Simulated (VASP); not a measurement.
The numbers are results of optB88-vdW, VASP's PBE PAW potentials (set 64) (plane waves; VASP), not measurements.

The input files of a VASP run:

File KPOINTS:
```
Automatic mesh
0
Gamma
6 6 4
0 0 0
```

POSCAR:
```
SnS2
1.0
  1.8555689043  -3.2139399093   0.0000000000
  1.8555689043   3.2139399093   0.0000000000
  0.0000000000   0.0000000000   5.9301007061
Sn S
1 2
direct
  0.0000000000   0.0000000000   0.0000000000
  0.3333330000   0.6666670000   0.2501266411
  0.6666670000   0.3333330000   0.7498733589
```

**INCAR**
```
AGGAC=0.0
ALGO=Normal
EDIFF=1E-6
EDIFFG=-0.02
ENCUT=520
GGA=BO
IBRION=2
ISIF=3
ISMEAR=0
LASPH=.True.
LCHARG=.False.
LMAXMIX=4
LREAL=.False.
LUSE_VDW=.True.
LWAVE=.False.
NELM=100
NSW=60
PARAM1=0.1833333333
PARAM2=0.22
PREC=Accurate
SIGMA=0.05
SYSTEM=SnS2
```

POTCAR, in this order: Sn_d S (PBE.64 set). Program: vasp_std.

The resulting files:

OSZICAR:
```
       N       E                     dE             d eps       ncg     rms          rms(c)
DAV:   1     0.204721785625E+03    0.20472E+03   -0.12634E+04   816   0.177E+03
DAV:   2     0.140822542504E+02   -0.19064E+03   -0.18706E+03   880   0.402E+02
DAV:   3    -0.676275255585E+01   -0.20845E+02   -0.20503E+02  1061   0.123E+02
DAV:   4    -0.742845227388E+01   -0.66570E+00   -0.66492E+00  1058   0.235E+01
DAV:   5    -0.744524812762E+01   -0.16796E-01   -0.16794E-01  1218   0.370E+00    0.762E+00
DAV:   6    -0.691269983364E+01    0.53255E+00   -0.14474E+00  1221   0.123E+01    0.576E+00
DAV:   7    -0.689844942964E+01    0.14250E-01   -0.26789E-01   986   0.320E+00    0.232E+00
DAV:   8    -0.689981072747E+01   -0.13613E-02   -0.21756E-02  1062   0.153E+00    0.694E-01
DAV:   9    -0.690020215988E+01   -0.39143E-03   -0.26795E-03  1011   0.457E-01    0.139E-01
DAV:  10    -0.690015605860E+01    0.46101E-04   -0.38546E-04  1134   0.166E-01    0.812E-02
DAV:  11    -0.690019119380E+01   -0.35135E-04   -0.64972E-05   960   0.613E-02    0.254E-02
DAV:  12    -0.690018970673E+01    0.14871E-05   -0.43338E-06  1076   0.167E-02    0.102E-02
DAV:  13    -0.690019052360E+01   -0.81687E-06   -0.18402E-06   717   0.140E-02
   1 F= -.69001905E+01 E0= -.69001905E+01  d E =-.690019E+01
```

File OUTCAR:
```
------------------------ aborting loop because EDIFF is reached ----------------------------------------
  FORCE on cell =-STRESS in cart. coord.  units (eV):
  Direction    XX          YY          ZZ          XY          YZ          ZX
  --------------------------------------------------------------------------------------
  Total       -0.0265834     -0.0265834     -0.0499247     -0.0000000     -0.0000000      0.0000000
  in kB       -0.6021630     -0.6021631     -1.1308872     -0.0000000     -0.0000000      0.0000000
  external PRESSURE =      -0.7784044 kB  Pullay stress =       0.0000000 kB
  volume of cell :       70.73
      direct lattice vectors                 reciprocal lattice vectors
     1.855568904 -3.213939909  0.000000000     0.269459139 -0.155572293  0.000000000
     1.855568904  3.213939909  0.000000000     0.269459139  0.155572293  0.000000000
     0.000000000  0.000000000  5.930100706     0.000000000  0.000000000  0.168631200
  FREE ENERGIE OF THE ION-ELECTRON SYSTEM (eV)
  ---------------------------------------------------
  free  energy   TOTEN  =        -6.9001905236 eV

  energy  without entropy=       -6.9001905236  energy(sigma->0) =       -6.90019052

 reached required accuracy - stopping structural energy minimisation
```
(Selected blocks of OUTCAR.)

The compound is SnS2 in the 1T layered structure. It was relaxed first. The start is the result of an earlier pass.
